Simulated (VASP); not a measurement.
# CdOs with AM05: from relaxation to properties

Aim: relax CdOs, then compute properties on the relaxed cell. The steps: relaxing cell and atoms (AM05), second relaxation, single point with fields (AM05), bands along the symmetry lines (AM05), total and projected DOS (AM05) and band structure (AM05 + SOC). The cell is invented: it takes the structure of COD entry 1524979, CdPd (space group 123 there), with some of its atoms replaced by other elements, volume scaled by an estimate. It may not be a known or stable phase.

Calculated with VASP 6.6.1; AM05; plane waves and PAW (Os, Cd), in the first sound run; inputs show where later runs differ.

## 1. The structure

Before any relaxation, the start is as follows. The structure is tetragonal, space group P4/mmm (No. 123). The conventional cell has a = 3.025 Å, b = 3.025 Å, c = 3.628 Å, α = 90.00°, β = 90.00°, γ = 90.00°. Nearest to Os lie 8 Cd at 2.80 Å and 4 Os at 3.02 Å. Nearest to Cd lie 8 Os at 2.80 Å and 4 Cd at 3.02 Å. It derives from CdPd. it takes the structure of COD entry 1524979, CdPd (space group 123 there), with some of its atoms replaced by other elements, volume scaled by an estimate. Farther neighbours are not listed.

## 2. Relaxing cell and atoms (AM05)

Properties are meant for the cell that this level of theory prefers, so cell and atoms are relaxed first (ISIF = 3) until forces and stress are small; EDIFFG sets the threshold. AM05 is built from the electron gas and the surface model, and does well on lattice constants.

File INCAR:

```
SYSTEM = CdOs
PREC = Accurate
ENCUT = 400
EDIFF = 1E-06
NELM = 100
ISMEAR = 1
SIGMA = 0.2
LREAL = .FALSE.
ALGO = Normal
GGA = AM
LORBIT = 11
LWAVE = .FALSE.
LCHARG = .FALSE.
IBRION = 2
NSW = 60
ISIF = 3
EDIFFG = -0.01
```

File POSCAR:

```
CdOs
1.0
    3.0249450000      0.0000000000      0.0000000000
    0.0000000000      3.0249450000      0.0000000000
    0.0000000000      0.0000000000      3.6278150000
Os Cd
1 1
Direct
    0.5000000000      0.5000000000      0.5000000000
    0.0000000000      0.0000000000      0.0000000000
```

File KPOINTS:

```
Automatic mesh
0
Gamma
9 9 7
0 0 0
```

PAW data sets: Os and Cd (PBE family, release 64).

Command:

```
$ mpirun -np 1 vasp_std
```

The program printed:

```text
[banner, memory and clock lines left out]
running    1 mpi-ranks, on    1 nodes
 distrk:  each k-point on    1 cores,    1 groups
 distr:  one band on    1 cores,    1 groups

 POSCAR found type information on POSCAR OsCd
 POSCAR found :  2 types and       2 ions
|                                                                             |
|               ----> ADVICE to this user running VASP <----                  |
|                                                                             |
|     You enforced a specific xc type in the INCAR file but a different       |
|     [... a line on the potential file left out ...]
|     I HOPE YOU KNOW WHAT YOU ARE DOING!                                     |
|                                                                             |

 LDA part: xc-table for (Slater+PW92), standard interpolation
 POSCAR, INCAR and KPOINTS ok, starting setup
 FFT: planning ... GRIDC
 FFT: planning ... GRID_SOFT
 FFT: planning ... GRID
 WAVECAR not read
 entering main loop
       N       E                     dE             d eps       ncg     rms          rms(c)
DAV:   1     0.115128548709E+03    0.11513E+03   -0.93378E+03  1728   0.116E+03
DAV:   2    -0.728614476789E+01   -0.12241E+03   -0.11770E+03  1788   0.352E+02
DAV:   3    -0.113322371231E+02   -0.40461E+01   -0.39417E+01  2010   0.624E+01
DAV:   4    -0.113603919538E+02   -0.28155E-01   -0.28022E-01  1896   0.457E+00
DAV:   5    -0.113604991644E+02   -0.10721E-03   -0.10721E-03  2028   0.282E-01    0.127E+01
DAV:   6    -0.108509338986E+02    0.50957E+00   -0.10858E+00  1854   0.126E+01    0.716E+00
DAV:   7    -0.107796666976E+02    0.71267E-01   -0.17577E-01  1974   0.493E+00    0.292E+00
DAV:   8    -0.107726501652E+02    0.70165E-02   -0.23560E-02  1848   0.222E+00    0.423E-01
DAV:   9    -0.107725143071E+02    0.13586E-03   -0.54009E-04  1886   0.228E-01    0.768E-02
DAV:  10    -0.107725283778E+02   -0.14071E-04   -0.25863E-05  1890   0.511E-02    0.214E-02
DAV:  11    -0.107725318031E+02   -0.34253E-05   -0.45977E-06  1872   0.237E-02    0.364E-03
DAV:  12    -0.107725320594E+02   -0.25633E-06   -0.22582E-07   894   0.507E-03
   1 F= -.10772532E+02 E0= -.10770026E+02  d E =-.107725E+02
 curvature:   0.00 expect dE= 0.000E+00 dE for cont linesearch  0.000E+00
 trial: gam= 0.00000 g(F)=  0.000E+00 g(S)=  0.111E+00 ort = 0.000E+00 (trialstep = 0.100E+01)
 search vector abs. value=  0.111E+00
 bond charge predicted
       N       E                     dE             d eps       ncg     rms          rms(c)
DAV:   1    -0.121729407856E+02   -0.14004E+01   -0.28819E+01  1716   0.717E+01    0.859E+00
DAV:   2    -0.108445058037E+02    0.13284E+01   -0.35189E+00  1722   0.362E+01    0.422E+00
DAV:   3    -0.107485110979E+02    0.95995E-01   -0.45274E-01  1956   0.697E+00    0.125E+00
DAV:   4    -0.107402910110E+02    0.82201E-02   -0.12018E-02  1840   0.157E+00    0.947E-01
DAV:   5    -0.107377778007E+02    0.25132E-02   -0.89693E-03  1824   0.961E-01    0.128E-01
DAV:   6    -0.107376903073E+02    0.87493E-04   -0.70522E-04  1932   0.328E-01    0.903E-02
DAV:   7    -0.107377183763E+02   -0.28069E-04   -0.52965E-05  1884   0.131E-01    0.263E-02
DAV:   8    -0.107377215714E+02   -0.31951E-05   -0.10595E-05  1854   0.441E-02    0.338E-03
DAV:   9    -0.107377215812E+02   -0.97705E-08   -0.14913E-07   888   0.550E-03
   2 F= -.10737722E+02 E0= -.10735279E+02  d E =0.348105E-01
[... from here on, the cycles between the ionic steps are left out ...]
   3 F= -.10795310E+02 E0= -.10792715E+02  d E =-.227783E-01
   4 F= -.10816759E+02 E0= -.10814711E+02  d E =-.214487E-01
   5 F= -.10908789E+02 E0= -.10907990E+02  d E =-.113478E+00
   6 F= -.11047040E+02 E0= -.11046356E+02  d E =-.251730E+00
   7 F= -.11033969E+02 E0= -.11033306E+02  d E =-.238658E+00
   8 F= -.11044330E+02 E0= -.11043627E+02  d E =-.249020E+00
   9 F= -.11047245E+02 E0= -.11046536E+02  d E =-.291480E-02
  10 F= -.11053592E+02 E0= -.11052922E+02  d E =-.926200E-02
  11 F= -.11054966E+02 E0= -.11054578E+02  d E =-.106354E-01
  12 F= -.11056290E+02 E0= -.11055786E+02  d E =-.119594E-01
  13 F= -.11062042E+02 E0= -.11061522E+02  d E =-.575216E-02
  14 F= -.11077019E+02 E0= -.11076447E+02  d E =-.207296E-01
  15 F= -.11097129E+02 E0= -.11096449E+02  d E =-.408393E-01
  16 F= -.11101163E+02 E0= -.11100271E+02  d E =-.448728E-01
 curvature:  -0.05 expect dE=-0.106E-02 dE for cont linesearch -0.981E-03
 ZBRENT: bracketing found
 ZBRENT: interpolating
 opt :   0.3163  next Energy=   -11.104966 (dE=-0.487E-01)
 bond charge predicted
       N       E                     dE             d eps       ncg     rms          rms(c)
DAV:   1    -0.111347851587E+02   -0.33622E-01   -0.66431E-01  1710   0.106E+01    0.124E+00
DAV:   2    -0.111075985448E+02    0.27187E-01   -0.63736E-02  1806   0.418E+00    0.553E-01
DAV:   3    -0.111052985772E+02    0.23000E-02   -0.70552E-03  1998   0.102E+00    0.313E-01
DAV:   4    -0.111050736366E+02    0.22494E-03   -0.45549E-04  1752   0.216E-01    0.126E-01
DAV:   5    -0.111050338403E+02    0.39796E-04   -0.65091E-05  1878   0.820E-02    0.161E-02
DAV:   6    -0.111050348112E+02   -0.97095E-06   -0.63314E-06  1824   0.319E-02
  17 F= -.11105035E+02 E0= -.11104225E+02  d E =-.487450E-01
 curvature:  -0.18 expect dE=-0.388E-05 dE for cont linesearch -0.289E-05
 trial: gam= 0.00000 g(F)=  0.195E-61 g(S)=  0.210E-04 ort =-0.234E-02 (trialstep = 0.780E-01)
 search vector abs. value=  0.210E-04
 reached required accuracy - stopping structural energy minimisation
```

It took 1.9 min on 1 MPI rank of Intel Xeon Platinum 8488C (Sapphire Rapids), shared host; peak memory 0.15 GiB.

The logs omit lines about the potential files and the build; timing stands in the text.

From OUTCAR (step 2):

```text
ion  position               nearest neighbor table
   1  0.500  0.500  0.500-   2 2.80   2 2.80   2 2.80   2 2.80   2 2.80   2 2.80   2 2.80   2 2.80

  LATTYP: Found a simple tetragonal cell.
 ALAT       =     3.0249450000
 C/A-ratio  =     1.1992994914

 Subroutine GETGRP returns: Found 16 space group operations
 (whereof 16 operations were pure point group operations)

The static configuration has the point symmetry D_4h.

 Found     60 irreducible k-points:

   k-points           NKPTS =     60   k-points in BZ     NKDIM =     60   number of bands    NBANDS=     14

   dimension x,y,z NGX =    20 NGY =   20 NGZ =   24
   dimension x,y,z NGXF=    40 NGYF=   40 NGZF=   48

   ENCUT  =  400.0 eV  29.40 Ry    5.42 a.u.   4.93  4.93  5.92*2*pi/ulx,y,z

   NELECT =      20.0000    total number of electrons

 k-points in reciprocal lattice and weights: Automatic mesh
   0.00000000  0.00000000  0.00000000       0.002
   0.11111111  0.00000000  0.00000000       0.007
   0.22222222  0.00000000  0.00000000       0.007
   0.33333333  0.00000000  0.00000000       0.007
   0.44444444  0.00000000  0.00000000       0.007
   0.11111111  0.11111111  0.00000000       0.007
   0.22222222  0.11111111  0.00000000       0.014
   0.33333333  0.11111111  0.00000000       0.014
   0.44444444  0.11111111  0.00000000       0.014
[...]
0.44444444  0.33333333  0.42857143       0.028
   0.44444444  0.44444444  0.42857143       0.014

 average (electrostatic) potential at core
       1 -45.8606       2 -36.0442

 E-fermi :   5.7312

 k-point     1 :       0.0000    0.0000    0.0000
  band No.  band energies     occupation
    ...
      5      -2.6726      2.00000
      6      -2.2467      2.00000
      7       1.4531      2.00000
      8       1.7442      2.00000
      9       4.8926      2.00000
     10       6.1653     -0.00888
     11       6.1653     -0.00888
     12       7.4248     -0.00000
     13      11.1543      0.00000
     14      17.0486      0.00000

 k-point     2 :       0.1111    0.0000    0.0000
  band No.  band energies     occupation
    ...
      5      -2.6504      2.00000
      6      -2.3350      2.00000
      7       1.6018      2.00000
      8       2.0294      2.00000
      9       4.0214      2.00000
     10       6.1771     -0.00711
     11       7.0622     -0.00000
     12       7.2093     -0.00000
     13      11.0535      0.00000
     14      15.3380      0.00000

 k-point     3 :       0.2222    0.0000    0.0000
  band No.  band energies     occupation
    ...
      5      -2.5947      2.00000
      6      -2.5533      2.00000
      7       1.7653      2.00000
      8       2.8964      2.00000
      9       3.0336      2.00000
     10       6.2070     -0.00391
     11       6.2631     -0.00110
     12       8.9162     -0.00000
     13      10.5876      0.00000
     14      12.8609      0.00000

  Total       -0.0193730     -0.0193730      0.0109779      0.0000000      0.0000000     -0.0000000
  in kB       -0.9547635     -0.9547635      0.5410250      0.0000000      0.0000000     -0.0000000
  external PRESSURE =      -0.4561673 kB  Pullay stress =       0.0000000 kB

  energy-cutoff  :      400.00
  volume of cell :       32.51
      direct lattice vectors                 reciprocal lattice vectors
     2.730585930  0.000000000  0.000000000     0.366221765  0.000000000 -0.000000000
     0.000000000  2.730585930  0.000000000     0.000000000  0.366221765 -0.000000000
     0.000000000  0.000000000  4.360144629    -0.000000000 -0.000000000  0.229350190

 POSITION                                       TOTAL-FORCE (eV/Angst)
 -----------------------------------------------------------------------------------
      1.36529      1.36529      2.18007         0.000000      0.000000      0.000000
      0.00000      0.00000      0.00000        -0.000000     -0.000000      0.000000
 -----------------------------------------------------------------------------------
    total drift:                                0.000000      0.000000     -0.000000

  FREE ENERGIE OF THE ION-ELECTRON SYSTEM (eV)
  ---------------------------------------------------
  free  energy   TOTEN  =       -11.1050348112 eV

  energy  without entropy=      -11.1026043105  energy(sigma->0) =      -11.10422464

 reached required accuracy - stopping structural energy minimisation

 total charge
# of ion       s       p       d       tot
------------------------------------------
    1        0.591   0.488   5.990   7.069
    2        0.502   0.473   9.504  10.479
--------------------------------------------------
tot          1.093   0.961  15.494  17.548

[... 3 further parts left out ...]
```

The k-mesh is coarse for a metal. The PAW data sets were made with PBE, which is usual practice but a small mismatch for other functionals. The run keeps the 16 symmetry operations of its start, so it cannot find a distortion of lower symmetry.

The steps of the relaxation:

```csv
step,energy less that of the first step (eV),largest force (eV/Å),pressure (GPa),volume (Å³)
1,0.0000,0.0000,-5.58,33.20
2,0.0348,0.0000,13.36,30.49
3,-0.0228,0.0000,0.82,32.11
4,-0.0442,0.0000,1.27,32.05
5,-0.1363,0.0000,3.20,31.79
6,-0.2745,0.0000,11.37,30.91
7,-0.2614,0.0000,13.56,30.72
8,-0.2718,0.0000,12.07,30.85
9,-0.2747,0.0000,11.89,30.88
10,-0.2811,0.0000,11.32,30.97
11,-0.2824,0.0000,10.37,31.16
12,-0.2838,0.0000,10.72,31.09
13,-0.2895,0.0000,10.00,31.17
14,-0.3045,0.0000,7.94,31.42
15,-0.3246,0.0000,4.08,31.91
16,-0.3286,0.0000,-2.64,32.92
17,-0.3325,0.0000,-0.05,32.51
```

```
     cell as run  before  after   change
           a (Å)   3.025  2.731   -9.7 %
           b (Å)   3.025  2.731   -9.7 %
           c (Å)   3.628  4.360  +20.2 %
volume (Å³/atom)   16.60  16.25   -2.1 %
```

Final coordinates:

```xyz
2
Lattice="2.7306 0.0000 0.0000 0.0000 2.7306 0.0000 0.0000 0.0000 4.3601" Properties=species:S:1:pos:R:3 pbc="T T T"
Os    1.3653    1.3653    2.1801
Cd    0.0000    0.0000    0.0000
```

Numbers from this step:

- electrons: 20
- bands: 14
- irreducible k-points: 60
- symmetry operations: 16
- free energy (TOTEN): -11.11 eV
- energy at zero smearing: -11.10 eV
- Fermi energy: 5.731 eV
- pressure: -0.04562 GPa
- metallic: yes
- SCF cycles over all ionic steps: 118

It ends with forces that vanish by symmetry and a pressure of -0.05 GPa.

[end of part 1 of 4]

[Lines on the potential files, build, host, timing and source positions are cut from VASP's logs without a mark.]

[Logs are printed without paths, hosts, clocks, repeated set-up lines and the standing remarks that a program may print on its own settings, such as how far it seeks lower states.]

[Hosts, paths, dates, database ids (printed as entryN), source tags and the programs' standing remarks are cut or masked in the printed files.]

[A measured line is paired with the nearest computed mode of its activity, which favours agreement.]

[In band tables of VASP the shares of atoms and orbitals are scaled to a sum of 1 inside the atoms' spheres.]
